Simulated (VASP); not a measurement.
Method: LDA (Ceperley-Alder, Perdew-Zunger), VASP's LDA PAW potentials (set 64) (plane waves; VASP 6.6.1).

Input for VASP

KPOINTS:
```
Automatic mesh
0
Gamma
9 9 9
0 0 0
```

**POSCAR**
```
GaN
1.0
  0.0000000000   2.2613832473   2.2613832473
  2.2613832473   0.0000000000   2.2613832473
  2.2613832473   2.2613832473   0.0000000000
Ga N
1 1
Cartesian
  0.0000000000   0.0000000000   0.0000000000
  1.1306916236   1.1306916236   1.1306916236
```

### INCAR
```
# general
SYSTEM =GaN
PREC   =Accurate
ENCUT  =520
LREAL  =F
LASPH  =T   # aspherical one-centre terms

# electronic loop
EDIFF  =1E-8   # SCF stop (eV)
NELM   =100   # most electronic steps
ALGO   =Normal   # blocked Davidson
LMAXMIX=4   # l cut-off of mixed one-centre charges

# smearing
ISMEAR =0   # Gaussian
SIGMA  =0.05   # width (eV)

# ions
IBRION =1
NSW    =30
ISIF   =2
EDIFFG =-0.001   # ionic stop

# output
LWAVE  =F
LCHARG =F
```

POTCAR, in this order: Ga_d N (LDA.64 set). Program: vasp_std.

The run wrote:

### OSZICAR
```
       N       E                     dE             d eps       ncg     rms          rms(c)
DAV:   1     0.801258049315E+02    0.80126E+02   -0.98736E+03   995   0.247E+03
DAV:   2    -0.928217918168E+01   -0.89408E+02   -0.83439E+02  1000   0.336E+02
DAV:   3    -0.158152760192E+02   -0.65331E+01   -0.64944E+01  1065   0.832E+01
DAV:   4    -0.159136643975E+02   -0.98388E-01   -0.98283E-01  1062   0.107E+01
DAV:   5    -0.159150259291E+02   -0.13615E-02   -0.13615E-02  1048   0.118E+00    0.744E+00
DAV:   6    -0.139792571823E+02    0.19358E+01   -0.60233E+00  1333   0.490E+01    0.270E+00
DAV:   7    -0.139512397229E+02    0.28017E-01   -0.29015E-01   920   0.756E+00    0.168E+00
DAV:   8    -0.139277921503E+02    0.23448E-01   -0.91353E-02   975   0.378E+00    0.750E-01
DAV:   9    -0.139233587149E+02    0.44334E-02   -0.18779E-02  1297   0.313E+00    0.212E-01
DAV:  10    -0.139234916010E+02   -0.13289E-03   -0.20247E-03  1164   0.725E-01    0.969E-02
DAV:  11    -0.139234065228E+02    0.85078E-04   -0.35146E-04  1385   0.398E-01    0.106E-02
DAV:  12    -0.139234081132E+02   -0.15904E-05   -0.26769E-05   953   0.700E-02    0.277E-03
DAV:  13    -0.139234082050E+02   -0.91793E-07   -0.10860E-06  1045   0.116E-02    0.302E-03
DAV:  14    -0.139234082047E+02    0.22237E-09   -0.58422E-08  1036   0.220E-03
   1 F= -.13923408E+02 E0= -.13923408E+02  d E =-.139234E+02
```

File OUTCAR:
```
------------------------ aborting loop because EDIFF is reached ----------------------------------------
  FORCE on cell =-STRESS in cart. coord.  units (eV):
  Direction    XX          YY          ZZ          XY          YZ          ZX
  --------------------------------------------------------------------------------------
  Total       -1.0584400     -1.0584400     -1.0584400      0.0000000      0.0000000      0.0000000
  in kB      -73.3203123    -73.3203123    -73.3203123      0.0000000      0.0000000      0.0000000
  external PRESSURE =     -73.3203123 kB  Pullay stress =       0.0000000 kB
  volume of cell :       23.13
      direct lattice vectors                 reciprocal lattice vectors
     0.000000000  2.261383247  2.261383247    -0.221103610  0.221103610  0.221103610
     2.261383247  0.000000000  2.261383247     0.221103610 -0.221103610  0.221103610
     2.261383247  2.261383247  0.000000000     0.221103610  0.221103610 -0.221103610
  FREE ENERGIE OF THE ION-ELECTRON SYSTEM (eV)
  ---------------------------------------------------
  free  energy   TOTEN  =       -13.9234082047 eV

  energy  without entropy=      -13.9234082047  energy(sigma->0) =      -13.92340820

 reached required accuracy - stopping structural energy minimisation
```
(Selected blocks of OUTCAR.)

The compound is GaN in the zinc blende structure, a metastable form; wurtzite is the usual one. This cell is one point of a volume scan, at 1.04 of the reference volume. The start is the result of an earlier pass.
